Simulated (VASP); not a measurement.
# LaCuSeO (P1) in VASP: single point with PBE+U

Aim: the single point of LaCuSeO with PBE+U.

Everything below comes from runs of VASP 6.6.1. Logs are shortened: lines on timing, memory, paths and dates and some standing lists are left out, and cuts for length are marked.

### 1 The cell of the first run

The typed cell holds 8 atoms: a = 4.108 Å, b = 4.076 Å, c = 8.461 Å, α = 92.63°, β = 92.60°, γ = 93.55°.

### 2 Single point, PBE+U, collinear spin, zero start

Input file INCAR:

```
SYSTEM = LaCuSeO
PREC = Accurate
ENCUT = 520
EDIFF = 1E-6
ISMEAR = -1
SIGMA = 0.143
LREAL = .False.
LASPH = .True.
NELM = 150
ALGO = Normal
ISIF = 2
LWAVE = .False.
LCHARG = .False.
ISPIN = 2
MAGMOM = 0 0 0 0 0 0 0 0
LORBIT = 11
LMAXMIX = 6
LDAU = .True.
LDAUTYPE = 2
LDAUL = 2 -1 -1 -1
LDAUU = 6.92 0 0 0
LDAUJ = 0 0 0 0
LDAUPRINT = 1
GGA = PE
NBANDS = 48
```

Input file KPOINTS:

```
regular mesh
0
Gamma
  5 5 2
  0 0 0
```

Input file POSCAR:

```
LaCuSeO
1.0
    4.1047410000     -0.1279700000     -0.0925130000
   -0.1279700000      4.0732700000     -0.0932830000
   -0.2001120000     -0.2017790000      8.4566760000
Cu La Se O
2 2 2 2
Direct
    0.2556430000      0.7470890000      0.4976270000
    0.7548470000      0.2709300000      0.4916750000
    0.2623310000      0.2253170000      0.1385790000
    0.7521380000      0.7635470000      0.8640640000
    0.2473510000      0.2561920000      0.6748020000
    0.7631470000      0.7404020000      0.3223770000
    0.2427710000      0.7610370000      0.9903970000
    0.7352860000      0.2510710000      0.9964380000
```

Potentials or basis: VASP PAW PBE potentials, release 64 (Cu, La, Se, O).

Run with:

```
> cat potpaw_PBE.64/Cu/POTCAR potpaw_PBE.64/La/POTCAR potpaw_PBE.64/Se/POTCAR potpaw_PBE.64/O/POTCAR > POTCAR
> mpirun -np 1 vasp_std > vasp.out
```

OUTCAR:

```text
SYSTEM = LaCuSeO
   PREC = Accurate
   ENCUT = 520
   EDIFF = 1E-6
   ISMEAR = -1
   LREAL = .False.
   LASPH = .True.
   NELM = 150
   ISIF = 2
   ISPIN = 2
   LORBIT = 11
   GGA = PE

 ion  position               nearest neighbor table
   1  0.256  0.747  0.498-   6 2.45   5 2.51   5 2.55   6 2.61   2 2.74
   2  0.755  0.271  0.492-   6 2.44   5 2.50   6 2.54   5 2.65   1 2.74
   3  0.262  0.225  0.139-   7 2.22   8 2.33   8 2.44   7 2.57   6 3.15   4 3.46   4 3.67
   4  0.752  0.764  0.864-   7 2.24   8 2.24   7 2.39   8 2.41   5 3.16   3 3.46   3 3.67
   5  0.247  0.256  0.675-   2 2.50   1 2.51   1 2.55   2 2.65   4 3.16
   6  0.763  0.740  0.322-   2 2.44   1 2.45   2 2.54   1 2.61   3 3.15
   7  0.243  0.761  0.990-   3 2.22   4 2.24   4 2.39   3 2.57
   8  0.735  0.251  0.996-   4 2.24   3 2.33   4 2.41   3 2.44

  LATTYP: Found a triclinic cell.
 ALAT       =     4.0763472045
 B/A-ratio  =     1.4630121561
 C/A-ratio  =     2.0757430928
 COS(alpha) =     0.0001430263
 COS(beta)  =     0.0459574692
 COS(gamma) =     0.7262155808

  Lattice vectors:

 A1 = (   0.1279700000,  -4.0732700000,   0.0932830000)
 A2 = (   4.2327110000,  -4.2012400000,   0.0007700000)
 A3 = (  -0.2001120000,  -0.2017790000,   8.4566760000)

Analysis of symmetry for initial positions (statically):
=====================================================================
 Subroutine PRICEL returns:
 Original cell was already a primitive cell.

 Routine SETGRP: Setting up the symmetry group for a
 triclinic supercell.

 Subroutine GETGRP returns: Found  1 space group operations
 (whereof  1 operations were pure point group operations)
 out of a pool of  2 trial point group operations.

The static configuration has the point symmetry C_1 .

Analysis of symmetry for dynamics (positions and initial velocities):
=====================================================================
 Subroutine PRICEL returns:
 Original cell was already a primitive cell.

 Routine SETGRP: Setting up the symmetry group for a
 triclinic supercell.

 Subroutine GETGRP returns: Found  1 space group operations
 (whereof  1 operations were pure point group operations)
 out of a pool of  2 trial point group operations.

The dynamic configuration has the point symmetry C_1 .

Analysis of structural, dynamic, and magnetic symmetry:
=====================================================================
 Subroutine PRICEL returns:
 Original cell was already a primitive cell.

 Routine SETGRP: Setting up the symmetry group for a
 triclinic supercell.

 Subroutine GETGRP returns: Found  1 space group operations
 (whereof  1 operations were pure point group operations)
 out of a pool of  2 trial point group operations.

The overall configuration has the point symmetry C_1 .

 Subroutine INISYM returns: Found  1 space group operations
 (whereof  1 operations are pure point group operations),
[... 175 lines left out ...]
  o =  0.9507  v = -0.4592  0.8193 -0.1951  0.2257  0.1698  0.0000  0.0000  0.0000  0.0000  0.0000      0.0000  0.0000  0.0000  0.0000  0.0000  0.0000  0.0000  0.0000  0.0000  0.0000
  o =  0.9507  v =  0.0000  0.0000  0.0000  0.0000  0.0000 -0.4587  0.8196 -0.1956  0.2254  0.1697      0.0000  0.0000  0.0000  0.0000  0.0000  0.0000  0.0000  0.0000  0.0000  0.0000
  o =  0.9516  v =  0.0000  0.0000  0.0000  0.0000  0.0000  0.4285  0.3925 -0.3885 -0.5341 -0.4756      0.0000  0.0000  0.0000  0.0000  0.0000  0.0000  0.0000  0.0000  0.0000  0.0000
  o =  0.9516  v =  0.4285  0.3931 -0.3888 -0.5339 -0.4751  0.0000  0.0000  0.0000  0.0000  0.0000      0.0000  0.0000  0.0000  0.0000  0.0000  0.0000  0.0000  0.0000  0.0000  0.0000
  o =  0.9539  v =  0.0000  0.0000  0.0000  0.0000  0.0000  0.4332  0.2908  0.4041 -0.3325  0.6737      0.0000  0.0000  0.0000  0.0000  0.0000  0.0000  0.0000  0.0000  0.0000  0.0000
  o =  0.9539  v =  0.4331  0.2909  0.4042 -0.3323  0.6738  0.0000  0.0000  0.0000  0.0000  0.0000      0.0000  0.0000  0.0000  0.0000  0.0000  0.0000  0.0000  0.0000  0.0000  0.0000
  o =  0.9551  v = -0.5634 -0.2434 -0.2554 -0.6932  0.2785  0.0000  0.0000  0.0000  0.0000  0.0000      0.0000  0.0000  0.0000  0.0000  0.0000  0.0000  0.0000  0.0000  0.0000  0.0000
  o =  0.9551  v =  0.0000  0.0000  0.0000  0.0000  0.0000 -0.5634 -0.2434 -0.2555 -0.6931  0.2786      0.0000  0.0000  0.0000  0.0000  0.0000  0.0000  0.0000  0.0000  0.0000  0.0000

atom =   2  type =  1  l = 2

 onsite density matrix

spin component  1

  0.9529  0.0009  0.0011  0.0006  0.0000
  0.0009  0.9531 -0.0004  0.0003 -0.0008
  0.0011 -0.0004  0.9515  0.0000 -0.0010
  0.0006  0.0003  0.0000  0.9515 -0.0016
  0.0000 -0.0008 -0.0010 -0.0016  0.9526

spin component  2

  0.9529  0.0009  0.0011  0.0006  0.0000
  0.0009  0.9531 -0.0004  0.0003 -0.0008
  0.0011 -0.0004  0.9516  0.0000 -0.0010
  0.0006  0.0003  0.0000  0.9515 -0.0016
  0.0000 -0.0008 -0.0010 -0.0016  0.9526

 occupancies and eigenvectors

  o =  0.9497  v =  0.0000  0.0000  0.0000  0.0000  0.0000 -0.3382  0.2216  0.5175  0.5284  0.5381      0.0000  0.0000  0.0000  0.0000  0.0000  0.0000  0.0000  0.0000  0.0000  0.0000
  o =  0.9497  v = -0.3383  0.2217  0.5176  0.5282  0.5381  0.0000  0.0000  0.0000  0.0000  0.0000      0.0000  0.0000  0.0000  0.0000  0.0000  0.0000  0.0000  0.0000  0.0000  0.0000
  o =  0.9511  v =  0.2852 -0.2879 -0.5869  0.6705  0.2043  0.0000  0.0000  0.0000  0.0000  0.0000      0.0000  0.0000  0.0000  0.0000  0.0000  0.0000  0.0000  0.0000  0.0000  0.0000
  o =  0.9511  v =  0.0000  0.0000  0.0000  0.0000  0.0000  0.2853 -0.2879 -0.5871  0.6704  0.2041      0.0000  0.0000  0.0000  0.0000  0.0000  0.0000  0.0000  0.0000  0.0000  0.0000
  o =  0.9529  v =  0.5123 -0.6471  0.5566 -0.0354  0.0880  0.0000  0.0000  0.0000  0.0000  0.0000      0.0000  0.0000  0.0000  0.0000  0.0000  0.0000  0.0000  0.0000  0.0000  0.0000
  o =  0.9529  v =  0.0000  0.0000  0.0000  0.0000  0.0000  0.5150 -0.6450  0.5560 -0.0370  0.0909      0.0000  0.0000  0.0000  0.0000  0.0000  0.0000  0.0000  0.0000  0.0000  0.0000
  o =  0.9531  v =  0.5728  0.4586 -0.1076 -0.3205  0.5892  0.0000  0.0000  0.0000  0.0000  0.0000      0.0000  0.0000  0.0000  0.0000  0.0000  0.0000  0.0000  0.0000  0.0000  0.0000
  o =  0.9531  v =  0.0000  0.0000  0.0000  0.0000  0.0000  0.5704  0.4618 -0.1102 -0.3203  0.5888      0.0000  0.0000  0.0000  0.0000  0.0000  0.0000  0.0000  0.0000  0.0000  0.0000
  o =  0.9549  v =  0.0000  0.0000  0.0000  0.0000  0.0000 -0.4622 -0.4887 -0.2575 -0.4092  0.5602      0.0000  0.0000  0.0000  0.0000  0.0000  0.0000  0.0000  0.0000  0.0000  0.0000
  o =  0.9549  v = -0.4621 -0.4888 -0.2574 -0.4093  0.5601  0.0000  0.0000  0.0000  0.0000  0.0000      0.0000  0.0000  0.0000  0.0000  0.0000  0.0000  0.0000  0.0000  0.0000  0.0000

 number of electron      68.0000015 magnetization       0.0000000

 Free energy of the ion-electron system (eV)
  ---------------------------------------------------
  ext. energy  EPLUGINS =         0.00000000
  ---------------------------------------------------
  free energy    TOTEN  =       -45.97414734 eV

  energy without entropy =      -45.97373904  energy(sigma->0) =      -45.97394319

 E-fermi :   7.7512     XC(G=0): -10.6801

 val. band max:        6.7581431292   @ k =   0.0000   0.0000   0.0000
 cond. band min:       8.7368756489   @ k =   0.0000   0.0000   0.0000
 fundamental gap:      1.9787325197
 Fermi energy:         7.7512155493

 spin component 1

 k-point     1 :       0.0000    0.0000    0.0000
  band No.  band energies     occupation
      1     -24.8496      1.00000
      2     -24.4111      1.00000
      3     -12.1554      1.00000
      4     -11.0899      1.00000
      5      -8.7779      1.00000
      6      -8.6621      1.00000
[... 2345 lines left out ...]
     45      10.6385      0.00000
     46      10.6917      0.00000

 [... further k-points ...]

 [bands above 46 left out]

------------------------ aborting loop because EDIFF is reached ----------------------------------------

  FORCE on cell =-STRESS in cart. coord.  units (eV):
  Direction    XX          YY          ZZ          XY          YZ          ZX
  --------------------------------------------------------------------------------------
  -------------------------------------------------------------------------------------
  Total        3.9947626      4.7439055      5.9081068      2.6591681      3.7017575      2.7226596
  in kB       45.3610227     53.8676332     67.0872829     30.1951825     42.0339143     30.9161366
  external PRESSURE =      55.4386462 kB  Pullay stress =       0.0000000 kB

 VOLUME and BASIS-vectors are now :
 -----------------------------------------------------------------------------
  energy-cutoff  :      520.00
  volume of cell :      141.10
      direct lattice vectors                 reciprocal lattice vectors
     4.104741000 -0.127970000 -0.092513000     0.243998298  0.007802189  0.005959943
    -0.127970000  4.073270000 -0.093283000     0.007802190  0.245886709  0.006051560
    -0.200112000 -0.201779000  8.456676000     0.002755317  0.002797654  0.118381723

 POSITION                                       TOTAL-FORCE (eV/Angst)
 -----------------------------------------------------------------------------------
      0.85416      2.90997      4.11493         0.202134     -0.001530      0.145835
      2.96539      0.90776      4.06283        -0.117977     -0.179303      0.230699
      1.02024      0.85624      1.12663        -0.039522      1.247459      0.553191
      2.81671      2.83953      7.16630        -0.810649     -0.904990     -1.551202
      0.84749      0.87572      5.65980         0.078802     -0.064956     -0.615886
      2.97326      2.85315      2.58657        -0.237914      0.274869      0.109038
      0.70093      2.86900      8.28202         0.407585     -0.660503      0.587347
      2.78663      0.72753      8.33511         0.517542      0.288954      0.540978
 -----------------------------------------------------------------------------------
    total drift:                                0.001479     -0.000557      0.001298

  FREE ENERGIE OF THE ION-ELECTRON SYSTEM (eV)
  ---------------------------------------------------
  free  energy   TOTEN  =       -45.9741473351 eV

  energy  without entropy=      -45.9737390399  energy(sigma->0) =      -45.97394319

 total charge

# of ion       s       p       d       f       tot
--------------------------------------------------
    1        0.312   0.281   9.500   0.000  10.093
    2        0.314   0.282   9.499   0.000  10.095
    3        2.020   5.678   0.689   0.258   8.645
    4        2.024   5.684   0.721   0.278   8.706
    5        1.436   2.412   0.032   0.000   3.879
    6        1.432   2.425   0.038   0.000   3.895
    7        1.576   3.489   0.000   0.000   5.065
    8        1.573   3.480   0.000   0.000   5.053
--------------------------------------------------
tot         10.687  23.731  20.479   0.536  55.432

 magnetization (x)

# of ion       s       p       d       f       tot
--------------------------------------------------
    1        0.000   0.000   0.000   0.000   0.000
    2        0.000   0.000  -0.000   0.000   0.000
    3        0.000  -0.000  -0.000  -0.000  -0.000
    4        0.000   0.000  -0.000  -0.000  -0.000
    5       -0.000  -0.000   0.000   0.000  -0.000
    6        0.000  -0.000  -0.000   0.000  -0.000
    7        0.000   0.000   0.000   0.000   0.000
    8       -0.000   0.000   0.000   0.000   0.000
--------------------------------------------------
tot          0.000   0.000  -0.000  -0.000  -0.000
```

It took 9.2 min on 1 thread of Intel Xeon Platinum 8259CL at 2.50GHz (Skylake/Cascade Lake), shared host; peak memory 0.48 GiB.

What came out:

```yaml
Free_energy: -45.9741 eV
Pressure: 5.5 GPa
Largest_force: 1.970 eV/Å
Band_gap_on_the_k_mesh: 1.98 eV
Net_moment: 0.00 μB per cell
Valence_electrons_inside_the_program's_atomic_spheres: Cu 10.09, 10.10; La 8.64, 8.71; Se 3.88, 3.90; O 5.07, 5.05
```

Forces on the atoms (eV/Å):
```
Cu   0.202 -0.002  0.146
Cu  -0.118 -0.179  0.231
La  -0.040  1.247  0.553
La  -0.811 -0.905 -1.551
Se   0.079 -0.065 -0.616
Se  -0.238  0.275  0.109
O    0.408 -0.661  0.587
O    0.518  0.289  0.541
```

Eigenvalues of the final occupation matrices:
| site | spin | trace | eigenvalues |
| --- | --- | --- | --- |
| site 1 d | 1 | 4.76 | 0.95 0.95 0.95 0.95 0.96 |
| site 1 d | 2 | 4.76 | 0.95 0.95 0.95 0.95 0.96 |
| site 2 d | 1 | 4.76 | 0.95 0.95 0.95 0.95 0.95 |
| site 2 d | 2 | 4.76 | 0.95 0.95 0.95 0.95 0.95 |

Caveat: the cell stands under pressure; spin-orbit coupling is left out, which moves the levels of the heavy elements; forces of over 1 eV/Å act on the atoms, so gaps and moduli don't describe the material at rest. A k mesh can miss the band edges.
